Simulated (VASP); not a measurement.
# ZnSb with r2SCAN: from relaxation to properties, part 2 of 6

How well does r2SCAN reproduce what experiment finds for ZnSb? The cell is relaxed first, and properties follow on it. Left out of this account: 1 further run (phonons: its modes failed a check). The start is a cell from a database of measured crystal structures.

VASP 6.6.1; r2SCAN; plane waves and PAW (Zn, Sb).

So far: The structure; Full relaxation (r2SCAN).

## (2) Full relaxation (r2SCAN) (continued)

Step by step (22 of 24):

```
step  energy less that of the first step (eV)  largest force (eV/Å)  pressure (GPa)  volume (Å³)
   1                                   0.0000                0.2558           -0.05       390.60
   2                                  -0.0294                0.1801           -0.05       390.20
   3                                  -0.0425                0.1245           -0.01       389.79
   4                                  -0.0435                0.1118            0.03       389.65
   5                                  -0.0584                0.0965            0.00       389.71
   6                                  -0.0619                0.1046           -0.01       389.73
   8                                  -0.0725                0.0554            0.04       389.68
   9                                  -0.0794                0.0490            0.08       389.60
  10                                  -0.0797                0.0676            0.10       389.58
  11                                  -0.0814                0.0366           -0.19       391.22
  12                                  -0.0819                0.0375           -0.10       390.67
  13                                  -0.0841                0.0360            0.08       389.45
  14                                  -0.0842                0.0367            0.11       389.28
  15                                  -0.0858                0.0426            0.04       389.66
  16                                  -0.0881                0.0645           -0.14       390.79
  17                                  -0.0889                0.0618           -0.10       390.72
  19                                  -0.0895                0.0528           -0.06       390.46
  20                                  -0.0897                0.0556           -0.07       390.54
  21                                  -0.0903                0.0439           -0.04       390.35
  22                                  -0.0913                0.0142            0.09       389.77
  23                                  -0.0914                0.0115            0.04       390.08
  24                                  -0.0914                0.0090           -0.01       390.44
```

```
conventional cell, symmetrised  before  after  change
                         a (Å)   6.218  6.217  -0.0 %
                         b (Å)   7.741  7.737  -0.1 %
                         c (Å)   8.115  8.118  +0.0 %
              volume (Å³/atom)   24.41  24.40  -0.0 %
```

The atoms that moved most (Å, as changes of fractional coordinates times the final cell):

```
atom      dx      dy      dz  length
 Zn4  -0.060  -0.052  -0.034   0.087
 Zn7  -0.060  -0.052   0.034   0.087
 Zn5  -0.060   0.052  -0.034   0.087
 Zn6   0.060  -0.052  -0.034   0.087
 Zn2  -0.060   0.052   0.034   0.087
 Zn3   0.060   0.052  -0.034   0.087
 Zn1   0.060  -0.052   0.034   0.087
 Zn8   0.060   0.052   0.034   0.087
```

Final coordinates:

```xyz
16
Lattice="6.2166 0.0000 0.0000 0.0000 7.7367 0.0000 0.0000 0.0000 8.1179" Properties=species:S:1:pos:R:3 pbc="T T T"
Zn    2.8820    0.8101    7.0748
Zn    0.2263    6.9266    3.0159
Zn    5.9903    3.0582    1.0431
Zn    3.3346    4.6785    5.1020
Zn    3.3346    6.9266    1.0431
Zn    5.9903    0.8101    5.1020
Zn    0.2263    4.6785    7.0748
Zn    2.8820    3.0582    3.0159
Sb    0.8847    0.6487    0.8787
Sb    2.2236    7.0880    4.9376
Sb    3.9930    3.2197    7.2392
Sb    5.3319    4.5170    3.1802
Sb    5.3319    7.0880    7.2392
Sb    3.9930    0.6487    3.1802
Sb    2.2236    4.5170    0.8787
Sb    0.8847    3.2197    4.9376
```

Numbers from this step:

* electrons: 136
* bands: 84
* irreducible k points: 12
* symmetry operations: 8
* free energy (TOTEN): -277.8282 eV
* Fermi energy: 5.044 eV
* pressure: -0.009241 GPa
* metallic: no
* valence top at k: 0.5, 0, 0
* conduction bottom at k: 0, 0, 0.3333
* least direct gap at k: 0.5, 0, 0
* SCF cycles over all ionic steps: 199
* gap on the k-mesh: 0.4696 eV
* least direct gap on the k-mesh: 0.6999 eV

It ends with a largest force of 0.009 eV/Å and a pressure of -0.01 GPa. The volume lies -0.0 % from that of the database's start, which holds the thermal and zero-point expansion of its experiment.

## (3) Single point with fields (r2SCAN)

The relaxed cell gets a fresh self-consistent run, on a basis set for its own volume, to fix the density and to check the remaining stress.

File INCAR:

```
SYSTEM = ZnSb
PREC = Accurate
ENCUT = 400
EDIFF = 1E-06
NELM = 100
ISMEAR = 0
SIGMA = 0.05
LREAL = .FALSE.
ALGO = Normal
METAGGA = R2SCAN
LASPH = .TRUE.
NBANDS = 84
LORBIT = 11
LWAVE = .FALSE.
LCHARG = .TRUE.
NCORE = 2
ISIF = 2
LELF = .TRUE.
LVHAR = .TRUE.
```

File POSCAR:

```
ZnSb
1.0
    6.2166224712      0.0000000000      0.0000000000
    0.0000000000      7.7367011607      0.0000000000
    0.0000000000      0.0000000000      8.1178643578
Zn Sb
8 8
Direct
    0.4635922419      0.1047146190      0.8715094253
    0.0364077581      0.8952853810      0.3715094253
    0.9635922419      0.3952853810      0.1284905747
    0.5364077581      0.6047146190      0.6284905747
    0.5364077581      0.8952853810      0.1284905747
    0.9635922419      0.1047146190      0.6284905747
    0.0364077581      0.6047146190      0.8715094253
    0.4635922419      0.3952853810      0.3715094253
    0.1423131241      0.0838419336      0.1082418470
    0.3576868759      0.9161580664      0.6082418470
    0.6423131241      0.4161580664      0.8917581530
    0.8576868759      0.5838419336      0.3917581530
    0.8576868759      0.9161580664      0.8917581530
    0.6423131241      0.0838419336      0.3917581530
    0.3576868759      0.5838419336      0.1082418470
    0.1423131241      0.4161580664      0.6082418470
```

File KPOINTS:

```
Automatic mesh
0
Gamma
4 3 3
0 0 0
```

PAW data sets: Zn and Sb (PBE family, release 64).

Command:

```sh
> mpirun -np 8 vasp_std
```

The program printed:

```text
[banner, memory and clock lines left out]
running    8 mpi-ranks, on    1 nodes
 distrk:  each k-point on    8 cores,    1 groups
 distr:  one band on    2 cores,    4 groups

 POSCAR found type information on POSCAR ZnSb
 POSCAR found :  2 types and      16 ions
 [... a notice as in an earlier step ...]

 LDA part: xc-table for (None), standard interpolation
 POSCAR, INCAR and KPOINTS ok, starting setup
 FFT: planning ... GRIDC
 FFT: planning ... GRID_SOFT
 FFT: planning ... GRID
 WAVECAR not read
 entering main loop
       N       E                     dE             d eps       ncg     rms          rms(c)
DAV:   1     0.647923815117E+03    0.64792E+03   -0.50700E+04  2016   0.150E+03
DAV:   2    -0.191704920646E+03   -0.83963E+03   -0.81371E+03  2024   0.372E+02
DAV:   3    -0.290879831397E+03   -0.99175E+02   -0.96440E+02  2188   0.131E+02
DAV:   4    -0.294946805389E+03   -0.40670E+01   -0.40284E+01  2288   0.261E+01
DAV:   5    -0.294999940958E+03   -0.53136E-01   -0.53052E-01  2296   0.270E+00    0.962E+00
DAV:   6    -0.277870732906E+03    0.17129E+02   -0.11683E+01  2404   0.338E+01    0.931E+00
DAV:   7    -0.277736710371E+03    0.13402E+00   -0.12890E+00  2288   0.850E+00    0.595E+00
DAV:   8    -0.277840803643E+03   -0.10409E+00   -0.59785E-01  2272   0.550E+00    0.133E+00
DAV:   9    -0.277827275389E+03    0.13528E-01   -0.14224E-01  2312   0.383E+00    0.345E-01
DAV:  10    -0.277828508095E+03   -0.12327E-02   -0.11819E-02  2152   0.516E-01    0.203E-01
DAV:  11    -0.277828046054E+03    0.46204E-03   -0.36709E-03  2552   0.463E-01    0.383E-02
DAV:  12    -0.277828101879E+03   -0.55825E-04   -0.61624E-04  2308   0.187E-01    0.476E-02
DAV:  13    -0.277827963456E+03    0.13842E-03   -0.13724E-04  2308   0.122E-01    0.224E-02
DAV:  14    -0.277827942458E+03    0.20998E-04   -0.50414E-05  2256   0.443E-02    0.977E-03
DAV:  15    -0.277827950866E+03   -0.84078E-05   -0.10243E-05  2184   0.305E-02    0.360E-03
DAV:  16    -0.277827955422E+03   -0.45561E-05   -0.59334E-07  1136   0.267E-03    0.137E-03
DAV:  17    -0.277827953053E+03    0.23686E-05   -0.18190E-07  1120   0.282E-03    0.881E-04
DAV:  18    -0.277827954338E+03   -0.12843E-05   -0.13061E-07  1112   0.365E-03    0.224E-04
DAV:  19    -0.277827954719E+03   -0.38097E-06   -0.35353E-08  1108   0.612E-04
   1 F= -.27782795E+03 E0= -.27782795E+03  d E =-.173887E-10
```

The job ended after 2.7 min (8 MPI ranks of Intel Xeon Platinum 8375C at 2.90GHz (Ice Lake), shared host; peak memory 1.6 GiB).

OUTCAR, selected parts (step 3):

```text
  LATTYP: Found a simple orthorhombic cell.
 ALAT       =     6.2166224712
 B/A-ratio  =     1.2445184176
 C/A-ratio  =     1.3058319683

 Found     12 irreducible k-points:

   ENCUT  =  400.0 eV  29.40 Ry    5.42 a.u.  10.14 12.62 13.24*2*pi/ulx,y,z

   NELECT =     136.0000    total number of electrons

 E-fermi :   5.0443

 k-point     4 :       0.0000    0.3333    0.0000
  band No.  band energies     occupation
    ...
     64       2.9240      2.00000
     65       3.2444      2.00000
     66       3.4232      2.00000
     67       3.7769      2.00000
     68       3.8367      2.00000
     69       5.5097      0.00000
     70       6.0935      0.00000
     71       6.3628      0.00000
     72       6.6187      0.00000
     73       6.9720      0.00000
    ...

  Total       -0.0175030     -0.0243405     -0.0112341     -0.0000000      0.0000000      0.0000000
  in kB       -0.0718244     -0.0998821     -0.0460995     -0.0000000      0.0000000      0.0000000
  external PRESSURE =      -0.0726020 kB  Pullay stress =       0.0000000 kB

  energy-cutoff  :      400.00
  volume of cell :      390.44
      direct lattice vectors                 reciprocal lattice vectors
     6.216622471  0.000000000  0.000000000     0.160859052  0.000000000  0.000000000
     0.000000000  7.736701161  0.000000000     0.000000000  0.129254055  0.000000000
     0.000000000  0.000000000  8.117864358     0.000000000  0.000000000  0.123185108

 POSITION                                       TOTAL-FORCE (eV/Angst)
 -----------------------------------------------------------------------------------
      2.88198      0.81015      7.07480         0.005074     -0.006899     -0.002863
      0.22633      6.92656      3.01586        -0.005074      0.006899     -0.002863
      5.99029      3.05820      1.04307         0.005074      0.006899      0.002863
      3.33464      4.67850      5.10200        -0.005074     -0.006899      0.002863
      3.33464      6.92656      1.04307        -0.005074      0.006899      0.002863
      5.99029      0.81015      5.10200         0.005074     -0.006899      0.002863
      0.22633      4.67850      7.07480        -0.005074     -0.006899     -0.002863
      2.88198      3.05820      3.01586         0.005074      0.006899     -0.002863
      0.88471      0.64866      0.87869         0.000894     -0.001227     -0.000650
      2.22360      7.08804      4.93762        -0.000894      0.001227     -0.000650
      3.99302      3.21969      7.23917         0.000894      0.001227      0.000650
      5.33192      4.51701      3.18024        -0.000894     -0.001227      0.000650
      5.33192      7.08804      7.23917        -0.000894      0.001227      0.000650
      3.99302      0.64866      3.18024         0.000894     -0.001227      0.000650
      2.22360      4.51701      0.87869        -0.000894     -0.001227     -0.000650
      0.88471      3.21969      4.93762         0.000894      0.001227     -0.000650
 -----------------------------------------------------------------------------------
    total drift:                               -0.000000      0.000000      0.000000

  FREE ENERGIE OF THE ION-ELECTRON SYSTEM (eV)
  ---------------------------------------------------
  free  energy   TOTEN  =      -277.8279547186 eV

  energy  without entropy=     -277.8279547186  energy(sigma->0) =     -277.82795472

[... 11 parts as in an earlier step ...]

[... 2 further parts left out ...]
```

Numbers from this step:

```yaml
electronic_steps: 19
free_energy_toten: -277.8280 eV
pressure: -0.007260 GPa
```

Valence electrons inside each PAW sphere by angular momentum. Sphere charges, by row:

```
atom  s (e)  p (e)  d (e)  tot (e)
 Zn1  0.586  0.406   9.75    10.74
 Zn2  0.586  0.406   9.75    10.74
 Zn3  0.586  0.406   9.75    10.74
 Zn4  0.586  0.406   9.75    10.74
 Zn5  0.586  0.406   9.75    10.74
 Zn6  0.586  0.406   9.75    10.74
 Zn7  0.586  0.406   9.75    10.74
 Zn8  0.586  0.406   9.75    10.74
 Sb9  1.121  1.308  0.031     2.46
Sb10  1.121  1.308  0.031     2.46
Sb11  1.121  1.308  0.031     2.46
Sb12  1.121  1.308  0.031     2.46
Sb13  1.121  1.308  0.031     2.46
Sb14  1.121  1.308  0.031     2.46
Sb15  1.121  1.308  0.031     2.46
Sb16  1.121  1.308  0.031     2.46
```

Electrostatic potential energy in the ac plane at fractional y = 0.084, with atoms of Zn and Sb within 0.2 Å of it. With pseudopotentials it is smooth inside the atoms' cores, unlike the true potential.

Ten even steps from '0' (-81 eV) to '9' (3 eV), each cell a mean:
```
99899988889999999
99999988888999999
99999888888999999
99999988888999999
99999988889999999
89999999999999988
88999999999999888
88999999999999888
88999999999999888
88999999999999888
99999999987789998
99999999852147999
99999999720015999
99999999710005999
99999999841037999
99999999986679999
98889999999999999
84236999999999999
51003899999999999
40002799999999998
61004899999999999
86457999999999999
```
Columns run along a (6.2 Å; values clipped at the 3rd and 97th percentile), rows up along c (8.1 Å). Atoms in or near the plane, at fractional coordinates: Zn at (0.46, 0.87), Zn at (0.96, 0.63), Sb at (0.14, 0.11), Sb at (0.64, 0.39).

Valence density in the ac plane at fractional y = 0.084, with atoms of Zn and Sb within 0.2 Å of it. It is the smooth field of the valence electrons, not physical close to the nuclei.

Ten steps, logarithmic in the rise over the least value, from '0' (0 e/Å³) to '9' (14 e/Å³), each cell a mean:
```
33333334433222233
22223358863322333
22222369974323333
22222358863222333
22222335543222333
33222233332222334
64322333222222367
95322333222223489
85322333222223489
63322233333333357
33222223333333333
22222223333333333
22222223331133332
22222222331023322
22222222333333322
23322222333333222
33333222233332222
33333322222222223
33123332222222223
32013332222222223
33223332222222223
33333333322222223
```
Columns run along a (6.2 Å), rows up along c (8.1 Å). Atoms in or near the plane, at fractional coordinates: Zn at (0.46, 0.87), Zn at (0.96, 0.63), Sb at (0.14, 0.11), Sb at (0.64, 0.39).

ELF in the ac plane at fractional y = 0.084, with atoms of Zn and Sb within 0.2 Å of it. It is the smooth field of the valence electrons, not physical close to the nuclei.

Values, 12 rows by 16 columns, each cell a mean:
```
0.60 0.58 0.58 0.61 0.53 0.30 0.18 0.12 0.15 0.19 0.23 0.35 0.45 0.50 0.55 0.59
0.41 0.22 0.14 0.17 0.21 0.21 0.07 0.01 0.03 0.17 0.20 0.36 0.55 0.66 0.67 0.58
0.30 0.18 0.10 0.14 0.29 0.30 0.24 0.18 0.19 0.19 0.16 0.24 0.46 0.57 0.52 0.41
0.14 0.19 0.18 0.29 0.52 0.65 0.63 0.51 0.35 0.18 0.08 0.11 0.23 0.23 0.17 0.11
0.03 0.17 0.20 0.38 0.54 0.62 0.63 0.57 0.44 0.30 0.24 0.27 0.25 0.21 0.07 0.01
0.19 0.19 0.23 0.31 0.38 0.43 0.52 0.62 0.67 0.67 0.68 0.73 0.68 0.43 0.25 0.18
0.21 0.18 0.16 0.14 0.14 0.21 0.42 0.65 0.72 0.66 0.62 0.72 0.82 0.79 0.55 0.31
0.20 0.23 0.22 0.15 0.07 0.08 0.29 0.62 0.74 0.68 0.58 0.68 0.78 0.74 0.47 0.23
0.49 0.65 0.69 0.62 0.40 0.16 0.16 0.46 0.73 0.81 0.81 0.80 0.70 0.44 0.20 0.26
0.76 0.81 0.78 0.79 0.75 0.56 0.26 0.22 0.37 0.51 0.55 0.47 0.26 0.10 0.19 0.53
0.72 0.63 0.52 0.65 0.78 0.77 0.54 0.27 0.19 0.18 0.16 0.10 0.06 0.10 0.33 0.63
0.73 0.69 0.68 0.77 0.83 0.74 0.48 0.28 0.21 0.19 0.18 0.19 0.20 0.27 0.45 0.66
```
Columns run along a (6.2 Å), rows up along c (8.1 Å). Atoms in or near the plane, at fractional coordinates: Zn at (0.46, 0.87), Zn at (0.96, 0.63), Sb at (0.14, 0.11), Sb at (0.64, 0.39).

In this run the pressure is -0.01 GPa, small enough to go on.

(Continued in part 3 of 6.)

[Lines on the potential files, build, host, timing and source positions are cut from VASP's logs without a mark.]

[Logs are printed without paths, hosts, clocks, repeated set-up lines and the standing remarks that a program may print on its own settings, such as how far it seeks lower states.]

[Hosts, paths, dates, database ids (printed as entryN), source tags and the programs' standing remarks are cut or masked in the printed files.]

[A measured line is paired with the nearest computed mode of its activity, which favours agreement.]

[In band tables of VASP the shares of atoms and orbitals are scaled to a sum of 1 inside the atoms' spheres.]
